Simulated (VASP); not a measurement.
**NaGeCl$_{3}$ in VASP 6.6.1, single-point calculation**

INCAR

```
LREAL = .FALSE.
ISMEAR = -1
NSW = 0
PREC = Accurate
METAGGA = MBJ
LCHARG = .FALSE.
EDIFF = 1E-7
NBANDS = 29
SIGMA = 0.02
LMAXMIX = 4
ENCUT = 520
NELM = 52
ISIF = 2
IBRION = -1
LWAVE = .FALSE.
LASPH = .TRUE.
```

KPOINTS

```
KPOINTS created by Atomic Simulation Environment
0
Gamma
8 8 8
0 0 0
```

POSCAR

```
Na Ge Cl
 1.0000000000000000
     5.1908704463933084   -0.0000000000000000   -0.0000000000000000
    -0.0000000000000000    5.1908704463933084   -0.0000000000000000
     0.0000000000000000    0.0000000000000000    5.1908704463933084
 Na  Ge  Cl
   1   1   3
Cartesian
 -0.0000000000000000  0.0000000000000000  0.0000000000000000
  2.5954352231966542  2.5954352231966542  2.5954352231966542
  2.5954352231966542  2.5954352231966542 -0.0000000000000000
  2.5954352231966542 -0.0000000000000000  2.5954352231966542
  0.0000000000000000  2.5954352231966542  2.5954352231966542
```

The recommended PBE PAW datasets give the neutral cell 42 valence electrons.

Command

```
mpirun -np 1 vasp_std
```

OSZICAR

```
N       E                     dE             d eps       ncg     rms          rms(c)
DAV:   1     0.679828061240E+03    0.67983E+03   -0.19608E+04  2509   0.204E+03
DAV:   2     0.301045922200E+03   -0.37878E+03   -0.36202E+03  2317   0.623E+02
DAV:   3     0.238083113938E+03   -0.62963E+02   -0.62070E+02  2439   0.160E+02
DAV:   4     0.235033639869E+03   -0.30495E+01   -0.30383E+01  2483   0.446E+01
DAV:   5     0.234950200883E+03   -0.83439E-01   -0.83419E-01  2515   0.677E+00    0.858E+00
DAV:   6     0.235920984843E+03    0.97078E+00   -0.27415E+01  2692   0.391E+01    0.221E+01
DAV:   7     0.235428934340E+03   -0.49205E+00   -0.42358E+00  2202   0.963E+00    0.201E+01
DAV:   8     0.233862802852E+03   -0.15661E+01   -0.32716E+00  2140   0.107E+01    0.198E+01
DAV:   9     0.236142372103E+03    0.22796E+01   -0.34970E+00  2160   0.101E+01    0.150E+01
DAV:  10     0.242043035296E+03    0.59007E+01   -0.11547E+01  2228   0.220E+01    0.220E+01
...
DAV:  44     0.236299365415E+03    0.57315E+00   -0.26904E+00  2085   0.166E+01    0.113E+02
DAV:  45     0.238027227349E+03    0.17279E+01   -0.15867E+01  2515   0.552E+01    0.105E+02
DAV:  46     0.238114788212E+03    0.87561E-01   -0.47297E+00  2571   0.194E+01    0.109E+02
DAV:  47     0.238126714378E+03    0.11926E-01   -0.26394E+00  2258   0.204E+01    0.110E+02
DAV:  48     0.239409697369E+03    0.12830E+01   -0.10269E+01  2701   0.389E+01    0.109E+02
DAV:  49     0.238469961699E+03   -0.93974E+00   -0.47082E+00  2341   0.215E+01    0.108E+02
DAV:  50     0.237845830049E+03   -0.62413E+00   -0.19370E+00  2465   0.214E+01    0.109E+02
DAV:  51     0.241527837994E+03    0.36820E+01   -0.10977E+01  2115   0.313E+01    0.943E+01
DAV:  52     0.241345999204E+03   -0.18184E+00   -0.27781E+00  3099   0.178E+01
   1 F= 0.24134600E+03 E0= 0.24134601E+03  d E =-.196447E-04
```

Standard output (part)

```
POSCAR found type information on POSCAR NaGeCl
 POSCAR found :  3 types and       5 ions
 LDA part: xc-table for (None), standard interpolation
 POSCAR, INCAR and KPOINTS ok, starting setup
 WAVECAR not read
 entering main loop
|     The electronic self-consistency was not achieved in the given           |
|     number of steps (NELM). The forces and other quantities evaluated       |
|     might not be reliable so examine the results carefully. If you find     |
|     spurious results, we suggest increasing NELM, if you were close to      |
|     convergence or switching to a different ALGO or adjusting the           |
|     density mixing parameters otherwise.                                    |
```

It didn't converge.

The run took about 8.6 min on one core of a shared host (Intel Xeon Platinum 8488C) and held 0.34 GiB at most.
